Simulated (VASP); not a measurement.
All values below come from SCAN meta-GGA, VASP's PBE PAW potentials (set 64) (plane waves; VASP).

Input for VASP

**POSCAR**
```
InN
1.0
  1.7346251283  -3.0044589235   0.0000000000
  1.7346251283   3.0044589235   0.0000000000
  0.0000000000   0.0000000000   5.5960976173
In N
2 2
Cart
  1.7346251283  -1.0014883108   2.7973091719
  1.7346251283   1.0014883108   5.5953579805
  1.7346251283  -1.0014883108   4.9197094424
  1.7346251283   1.0014883108   2.1216606337
```

**INCAR**
```
! general
SYSTEM =InN
PREC   =Accurate
ENCUT  =520
LREAL  =F
LASPH  =T

! electronic loop
EDIFF  =1E-7
NELM   =100
ALGO   =Normal
LMAXMIX=4
LMIXTAU=T

! smearing
ISMEAR =1
SIGMA  =0.1

! functional
METAGGA=SCAN

! ions
IBRION =2
NSW    =30
ISIF   =4
EDIFFG =-0.01

! output
LWAVE  =F
LCHARG =F
```

KPOINTS:
```
Automatic mesh
0
Gamma
10 10 6
0 0 0
```

POTCAR, in this order: In_d N (PBE.64 set). Program: vasp_std.

What does the run give for the energy per atom (σ→0)?

The energy per atom (σ→0) is -21.363 eV/atom.

### OSZICAR
```
...
DAV:   1    -0.854508004025E+02   -0.25257E-04   -0.92531E-04  2542   0.261E-01    0.301E-02
DAV:   2    -0.854507867954E+02    0.13607E-04   -0.54929E-05  3344   0.100E-01    0.152E-02
DAV:   3    -0.854507819280E+02    0.48675E-05   -0.86166E-06  3718   0.532E-02    0.513E-03
DAV:   4    -0.854507818400E+02    0.87975E-07   -0.30232E-06  3432   0.222E-02    0.296E-03
DAV:   5    -0.854507810790E+02    0.76096E-06   -0.28402E-06  2476   0.213E-02    0.132E-03
DAV:   6    -0.854507819534E+02   -0.87437E-06   -0.10097E-06  2476   0.125E-02    0.485E-04
DAV:   7    -0.854507820315E+02   -0.78092E-07   -0.87097E-08  1744   0.325E-03
   3 F= -.85450782E+02 E0= -.85450883E+02  d E =-.194278E-04
```

The compound is InN in the wurtzite structure. This cell is one point of a volume scan, at 0.94 of the reference volume. Symmetry was kept, so distortions that lower it aren't found.
